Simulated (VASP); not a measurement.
A convergence study with VASP on AlSb (space group no. 216 when undisturbed): a few settings are varied, all else stays as given below, so the limit is that of these other settings. One atom is moved off its site, so that forces are finite.

```
CELL_PARAMETERS angstrom
      0.00000     3.06079     3.06079
      3.06079     0.00000     3.06079
      3.06079     3.06079     0.00000
ATOMIC_POSITIONS crystal
  Al 0.00472 0.00472 0.00472
  Sb 0.25000 0.25000 0.25000
```

These are PBE GGA, VASP's PBE PAW potentials (set 64) (plane waves; VASP) values and carry that method's errors. The last row used: 300 eV cut-off, 7×7×7 Γ-centred mesh, Fermi-Dirac smearing of 0.020 eV, potentials Al Sb.

Unless said otherwise, spin-orbit coupling is left out, though it shifts the bands of the heavy elements here. Gaps are read on the run's mesh, which can miss a band edge. E is VASP's energy extrapolated to zero smearing, not the free energy.

```json
[
 {"setting": "SIGMA = 1.0", "E (eV/atom)": "-3.8807", "pressure (GPa)": "6.10", "largest force (eV/Å)": "0.360", "gap on the mesh (eV)": "1.171", "irreducible k-points": "44"},
 {"setting": "SIGMA = 0.5", "E (eV/atom)": "___", "pressure (GPa)": "___", "largest force (eV/Å)": "___", "gap on the mesh (eV)": "___", "irreducible k-points": "44"},
 {"setting": "SIGMA = 0.2", "E (eV/atom)": "-4.0818", "pressure (GPa)": "3.04", "largest force (eV/Å)": "0.455", "gap on the mesh (eV)": "1.099", "irreducible k-points": "44"},
 {"setting": "SIGMA = 0.1", "E (eV/atom)": "-4.0833", "pressure (GPa)": "3.04", "largest force (eV/Å)": "0.459", "gap on the mesh (eV)": "1.097", "irreducible k-points": "44"},
 {"setting": "SIGMA = 0.02", "E (eV/atom)": "___", "pressure (GPa)": "3.04", "largest force (eV/Å)": "___", "gap on the mesh (eV)": "1.097", "irreducible k-points": "44"}
]
```

**Question.** Fill in the missing entries.

**Answer.** 
- SIGMA = 0.5, E (eV/atom): -4.0408
- SIGMA = 0.5, pressure (GPa): 3.42
- SIGMA = 0.5, largest force (eV/Å): 0.420
- SIGMA = 0.5, gap on the mesh (eV): 1.116
- SIGMA = 0.02, E (eV/atom): -4.0834
- SIGMA = 0.02, largest force (eV/Å): 0.460

VASP warned of too few bands at SIGMA = 1.0.

Left out are rungs that failed or repeat a setting and relaxations that didn't move; long series are thinned to 24 rows.

The structure is a typed AlSb crystal (space group no. 216). The cell was not relaxed at this level, it is distorted from the ideal structure. At SIGMA = 1.0 the highest band is partly occupied, so that row needs more bands.
